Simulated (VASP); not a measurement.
These are PBEsol GGA, VASP's PBE PAW potentials (set 64) (plane waves; VASP) values and carry that method's errors.

The input files of a VASP run:

**INCAR**
```
SYSTEM=YB
PREC=Accurate; ENCUT=520; LREAL=F
LASPH=T
EDIFF=1E-7; NELM=100; ALGO=Normal
LMAXMIX=4
ISMEAR=-5
GGA=PS
ISIF=2
LWAVE=F; LCHARG=T; LORBIT=11
NEDOS=601
```

File POSCAR:
```
YB
1
    0.0000000000     2.8389895186     2.8389895186
    2.8389895186     0.0000000000     2.8389895186
    2.8389895186     2.8389895186     0.0000000000
Y B
1 1
Direct
  0.0000000000   0.0000000000   0.0000000000
  0.2500000000   0.2500000000   0.2500000000
```

File KPOINTS:
```
Automatic mesh
0
Gamma
12 12 12
0 0 0
```

POTCAR, in this order: Y_sv B (PBE.64 set). Program: vasp_std.

Task: Estimate the energy per atom (σ→0), band gap (on the k-mesh).

Result: 
```json
{
 "energy per atom (σ→0)": "-5.968 eV/atom",
 "band gap (on the k-mesh)": "none (metal, semimetal or under 0.01 eV)"
}
```

**OSZICAR**
```
...
DAV:   8    -0.119384351067E+02    0.31468E-02   -0.10532E-01  1764   0.226E+00    0.416E-01
DAV:   9    -0.119369653286E+02    0.14698E-02   -0.90940E-03  1770   0.603E-01    0.166E-01
DAV:  10    -0.119368507987E+02    0.11453E-03   -0.62857E-04  1734   0.265E-01    0.726E-02
DAV:  11    -0.119368553145E+02   -0.45158E-05   -0.12582E-04  2331   0.692E-02    0.344E-02
DAV:  12    -0.119368552156E+02    0.98856E-07   -0.24652E-05  1779   0.471E-02    0.150E-02
DAV:  13    -0.119368547799E+02    0.43566E-06   -0.18777E-06  1829   0.132E-02    0.450E-03
DAV:  14    -0.119368547751E+02    0.48060E-08   -0.38560E-07  1858   0.532E-03
   1 F= -.11936855E+02 E0= -.11936855E+02  d E =0.000000E+00
```

The structure was generated: YB was put into the zinc blende type (F-43m), which need not be its known phase. It was relaxed first, which changed the volume by -28 %.
